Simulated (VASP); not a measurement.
# LuTlTeS with LDA: from relaxation to properties, part 3 of 6

Aim: relax LuTlTeS, then compute properties on the relaxed cell. The cell is invented: it takes the structure of a Materials Project entry for LuTlS2 (space group 166 there), with some of its atoms replaced by other elements, volume scaled by an estimate. It may not be a known or stable phase.

VASP 6.6.1, plane waves and PAW; the level of theory is named at each step.

Still holding for the runs below: The data set Lu_3 holds the 4f electrons frozen in the core, so no f bands or f moments appear.

So far, gap on the k-mesh (eV): step 3 (rough relaxation of the start cell) 0.836. The relaxed cell has a = 4.044, c = 22.885 Å (conventional setting).

## Step 4: Relaxing cell and atoms (LDA)

Level of this step: LDA, 4f electrons in the core; plane waves and PAW (Tl_d, Lu_3, Te, S); invented cell (VASP).

Properties are meant for the cell that this level of theory prefers, so cell and atoms are relaxed first (ISIF = 3) until forces and stress are small; EDIFFG sets the threshold.

INCAR

```
SYSTEM = LuTlTeS
PREC = Accurate
ENCUT = 400
EDIFF = 1E-06
NELM = 100
ISMEAR = -1
SIGMA = 0.05
LREAL = .FALSE.
ALGO = Normal
GGA = CA
NBANDS = 23
LORBIT = 11
LWAVE = .FALSE.
LCHARG = .FALSE.
KPAR = 2
IBRION = 2
NSW = 60
ISIF = 3
EDIFFG = -0.01
```

POSCAR

```
LuTlTeS
1.0
    2.0218494067      1.1673157258      7.6282710463
   -2.0218494067      1.1673157258      7.6282710463
    0.0000000000     -2.3346304718      7.6282710489
Tl Lu Te S
1 1 1 1
Direct
    0.5023301341      0.5023301341      0.5023301341
    0.9905989464      0.9905989464      0.9905989464
    0.7382223805      0.7382223805      0.7382223805
    0.2688485390      0.2688485390      0.2688485390
```

KPOINTS

```
Automatic mesh
0
Gamma
7 7 7
0 0 0
```

PAW data sets: Tl_d, Lu_3, Te and S (PBE family, release 64).

Launch:

```console
> mpirun -np 2 vasp_std
```

Output:

```text
[... set-up lines as in an earlier step ...]
 entering main loop
       N       E                     dE             d eps       ncg     rms          rms(c)
DAV:   1     0.155363403001E+03    0.15536E+03   -0.13293E+04  3067   0.125E+03
DAV:   2    -0.126075884032E+02   -0.16797E+03   -0.16077E+03  3389   0.423E+02
DAV:   3    -0.219737795793E+02   -0.93662E+01   -0.92627E+01  3218   0.732E+01
DAV:   4    -0.221352473138E+02   -0.16147E+00   -0.16125E+00  2848   0.789E+00
DAV:   5    -0.221409123820E+02   -0.56651E-02   -0.56631E-02  2819   0.144E+00    0.242E+01
DAV:   6    -0.214101924857E+02    0.73072E+00   -0.15891E+00  3605   0.923E+00    0.152E+01
DAV:   7    -0.213927413136E+02    0.17451E-01   -0.88855E-01  3352   0.729E+00    0.151E+00
DAV:   8    -0.213646813820E+02    0.28060E-01   -0.23329E-01  3019   0.344E+00    0.692E-01
DAV:   9    -0.213654665419E+02   -0.78516E-03   -0.15658E-02  2423   0.687E-01    0.375E-01
DAV:  10    -0.213654278511E+02    0.38691E-04   -0.20449E-03  3325   0.260E-01    0.176E-01
DAV:  11    -0.213654037928E+02    0.24058E-04   -0.30700E-04  3179   0.144E-01    0.671E-02
DAV:  12    -0.213654025267E+02    0.12660E-05   -0.47895E-05  2750   0.368E-02    0.353E-02
DAV:  13    -0.213654018723E+02    0.65439E-06   -0.95697E-06  3186   0.187E-02
   1 F= -.21365402E+02 E0= -.21365394E+02  d E =-.213654E+02
 curvature:   0.00 expect dE= 0.000E+00 dE for cont linesearch  0.000E+00
 trial: gam= 0.00000 g(F)=  0.343E-03 g(S)=  0.216E-03 ort = 0.000E+00 (trialstep = 0.100E+01)
 search vector abs. value=  0.559E-03
 bond charge predicted
       N       E                     dE             d eps       ncg     rms          rms(c)
DAV:   1    -0.213663958091E+02   -0.99328E-03   -0.11700E-01  2339   0.321E+00    0.239E-01
DAV:   2    -0.213659901593E+02    0.40565E-03   -0.65796E-03  3102   0.611E-01    0.962E-02
DAV:   3    -0.213658694064E+02    0.12075E-03   -0.45213E-04  2883   0.188E-01    0.483E-02
DAV:   4    -0.213658392397E+02    0.30167E-04   -0.45399E-05  3377   0.100E-01    0.224E-02
DAV:   5    -0.213658355771E+02    0.36627E-05   -0.97402E-06  3292   0.348E-02    0.107E-02
DAV:   6    -0.213658354726E+02    0.10443E-06   -0.50954E-07  1313   0.709E-03
   2 F= -.21365835E+02 E0= -.21365827E+02  d E =-.433600E-03
[...]
3 F= -.21365995E+02 E0= -.21365986E+02  d E =-.592876E-03
[...]
4 F= -.21366257E+02 E0= -.21366248E+02  d E =-.261792E-03
[...]
5 F= -.21366417E+02 E0= -.21366409E+02  d E =-.422015E-03
[...]
6 F= -.21366522E+02 E0= -.21366514E+02  d E =-.105392E-03
[...]
7 F= -.21366631E+02 E0= -.21366623E+02  d E =-.214502E-03
[...]
8 F= -.21366676E+02 E0= -.21366667E+02  d E =-.448824E-04
 trial-energy change:   -0.000045  1 .order   -0.000049   -0.000065   -0.000033
 step:   2.2604(harm=  2.2604)  dis= 0.00224  next Energy=   -21.366698 (dE=-0.663E-04)
 bond charge predicted
       N       E                     dE             d eps       ncg     rms          rms(c)
DAV:   1    -0.213667475286E+02   -0.70903E-04   -0.16498E-02  2412   0.150E+00    0.754E-02
DAV:   2    -0.213667194610E+02    0.28068E-04   -0.12886E-03  3316   0.260E-01    0.341E-02
DAV:   3    -0.213666962689E+02    0.23192E-04   -0.47941E-05  2971   0.761E-02    0.199E-02
DAV:   4    -0.213666904307E+02    0.58382E-05   -0.11816E-05  3337   0.423E-02    0.886E-03
DAV:   5    -0.213666899194E+02    0.51125E-06   -0.64363E-07  1250   0.996E-03
   9 F= -.21366690E+02 E0= -.21366681E+02  d E =-.586537E-04
 curvature:  -1.58 expect dE=-0.371E-04 dE for cont linesearch -0.116E-07
 trial: gam= 0.40059 g(F)=  0.571E-05 g(S)=  0.178E-04 ort = 0.777E-06 (trialstep = 0.133E+01)
 search vector abs. value=  0.373E-04
 reached required accuracy - stopping structural energy minimisation
```

The job ended after 6.8 min (2 MPI ranks of AMD EPYC 9R45, shared host; peak memory 0.71 GiB).

Parts of OUTCAR (step 4):

```text
  LATTYP: Found a trigonal (rhomboedric) cell.
 ALAT       =     7.9775322113
 COS(alpha) =     0.8715333102

The static configuration has the point symmetry C_3v.

 Found     44 irreducible k-points:

   dimension x,y,z NGX =    54 NGY =   54 NGZ =   54
   dimension x,y,z NGXF=   108 NGYF=  108 NGZF=  108

   ENCUT  =  400.0 eV  29.40 Ry    5.42 a.u.  13.01 13.01 13.01*2*pi/ulx,y,z

   NELECT =      34.0000    total number of electrons

 E-fermi :   5.4932

 k-point     1 :       0.0000    0.0000    0.0000
  band No.  band energies     occupation
    ...
     13       1.9776      2.00000
     14       2.3970      2.00000
     15       2.9855      2.00000
     16       4.7383      2.00000
     17       4.7383      2.00000
     18       7.2068      0.00000
     19       7.2068      0.00000
     20       7.5295      0.00000
     21       8.4022      0.00000
     22       9.9788      0.00000
    ...

 k-point     2 :       0.1429   -0.0000    0.0000
  band No.  band energies     occupation
    ...
     13       2.0039      2.00000
     14       2.1724      2.00000
     15       3.4925      2.00000
     16       4.0587      2.00000
     17       4.4039      2.00000
     18       6.9506      0.00000
     19       7.4509      0.00000
     20       7.6376      0.00000
     21       8.4865      0.00000
     22       8.8833      0.00000
    ...

  Total        0.0208593      0.0208593      0.0246378      0.0000000      0.0000000      0.0000000
  in kB        0.3105635      0.3105635      0.3668204      0.0000000      0.0000000      0.0000000
  external PRESSURE =       0.3293158 kB  Pullay stress =       0.0000000 kB

  energy-cutoff  :      400.00
  volume of cell :      107.61
      direct lattice vectors                 reciprocal lattice vectors
     2.017809187  1.164983103  7.629715629     0.247793500  0.143063632  0.043688822
    -2.017809187  1.164983103  7.629715629    -0.247793500  0.143063632  0.043688822
    -0.000000000 -2.329965227  7.629715632     0.000000000 -0.286127263  0.043688840

 POSITION                                       TOTAL-FORCE (eV/Angst)
 -----------------------------------------------------------------------------------
     -0.00000      0.00000     11.52067        -0.000000      0.000000      0.004004
     -0.00000      0.00000     22.67101         0.000000     -0.000000     -0.005465
     -0.00000      0.00000     16.88997        -0.000000      0.000000      0.006704
     -0.00000      0.00000      6.14122         0.000000     -0.000000     -0.005244
 -----------------------------------------------------------------------------------
    total drift:                                0.000000     -0.000000      0.001447

  FREE ENERGIE OF THE ION-ELECTRON SYSTEM (eV)
  ---------------------------------------------------
  free  energy   TOTEN  =       -21.3666899194 eV

  energy  without entropy=      -21.3666711680  energy(sigma->0) =      -21.36668054

 total charge
# of ion       s       p       d       tot
------------------------------------------
    1        1.277   0.232   9.661  11.169
    2        0.367   6.607   1.034   8.008
    3        1.362   2.121   0.022   3.505
    4        1.324   2.401   0.000   3.725
--------------------------------------------------
tot          4.328  11.361  10.718  26.407

[... 3 parts as in an earlier step ...]

[... 7 further parts left out ...]
```

CONTCAR:

```
LuTlTeS
   1.00000000000000
     2.0178091868647683    1.1649831026107691    7.6297156293461033
    -2.0178091868647683    1.1649831026107691    7.6297156293461033
    -0.0000000000000000   -2.3299652271528393    7.6297156319120694
  Tl              Lu              Te              S
     1     1     1     1
Direct
     0.5033243803881028    0.5033243803881028    0.5033243803876744
     0.9904697107581609    0.9904697107581609    0.9904697107583323
     0.7379031671339326    0.7379031671339326    0.7379031671341422
     0.2683027417197966    0.2683027417197966    0.2683027417198441
```

Relaxation path:

| step | energy less that of the first step (eV) | largest force (eV/Å) | pressure (GPa) | volume (Å³) |
| --- | --- | --- | --- | --- |
| 1 | 0.0000 | 0.0715 | -0.08 | 108.02 |
| 2 | -0.0004 | 0.0589 | 0.02 | 107.81 |
| 3 | -0.0006 | 0.0477 | 0.15 | 107.56 |
| 4 | -0.0009 | 0.0412 | 0.09 | 107.66 |
| 5 | -0.0010 | 0.0303 | -0.02 | 107.81 |
| 6 | -0.0011 | 0.0216 | -0.02 | 107.80 |
| 7 | -0.0012 | 0.0225 | -0.02 | 107.76 |
| 8 | -0.0013 | 0.0140 | 0.00 | 107.69 |
| 9 | -0.0013 | 0.0067 | 0.03 | 107.61 |

| conventional cell, symmetrised | before | after | change |
| --- | --- | --- | --- |
| a (Å) | 4.044 | 4.036 | -0.2 % |
| b (Å) | 4.044 | 4.036 | -0.2 % |
| c (Å) | 22.885 | 22.889 | +0.0 % |
| volume (Å³/atom) | 27.01 | 26.90 | -0.4 % |

The atoms that moved most (Å, as changes of fractional coordinates times the final cell):

| atom | dx | dy | dz | length |
| --- | --- | --- | --- | --- |
| Tl1 | 0.000 | 0.000 | 0.023 | 0.023 |
| S4 | 0.000 | 0.000 | -0.012 | 0.012 |
| Te3 | 0.000 | 0.000 | -0.007 | 0.007 |

The relaxed structure:

```cif
data_structure
_symmetry_space_group_name_H-M 'P 1'
_symmetry_Int_Tables_number 1
_cell_length_a 7.9775
_cell_length_b 7.9775
_cell_length_c 7.9775
_cell_angle_alpha 29.303
_cell_angle_beta 29.303
_cell_angle_gamma 29.303
_cell_volume 107.61
loop_
_atom_site_label
_atom_site_type_symbol
_atom_site_fract_x
_atom_site_fract_y
_atom_site_fract_z
_atom_site_occupancy
Tl1 Tl 0.50332 0.50332 0.50332 1
Lu2 Lu 0.99047 0.99047 0.99047 1
Te3 Te 0.73790 0.73790 0.73790 1
S4 S 0.26830 0.26830 0.26830 1
```

This step gave:

```yaml
irreducible_k_points: 44
free_energy_toten: -21.37 eV
fermi_energy: 5.493 eV
pressure: 0.03293 GPa
valence_top_at_k: 0.4286, 0.4286, 0.4286
conduction_bottom_at_k: 0.4286, 0.4286, 0
least_direct_gap_at_k: 0.4286, 0.4286, 0.4286
scf_cycles_over_all_ionic_steps: 57
gap_on_the_k_mesh: 0.7149 eV
least_direct_gap_on_the_k_mesh: 1.995 eV
```

It ends with a largest force of 0.007 eV/Å and a pressure of 0.03 GPa.

[end of part 3 of 6]

[Lines on the potential files, build, host, timing and source positions are cut from VASP's logs without a mark.]

[Logs are printed without paths, hosts, clocks, repeated set-up lines and the standing remarks that a program may print on its own settings, such as how far it seeks lower states.]

[Hosts, paths, dates, database ids (printed as entryN), source tags and the programs' standing remarks are cut or masked in the printed files.]

[A measured line is paired with the nearest computed mode of its activity, which favours agreement.]

[In band tables of VASP the shares of atoms and orbitals are scaled to a sum of 1 inside the atoms' spheres.]
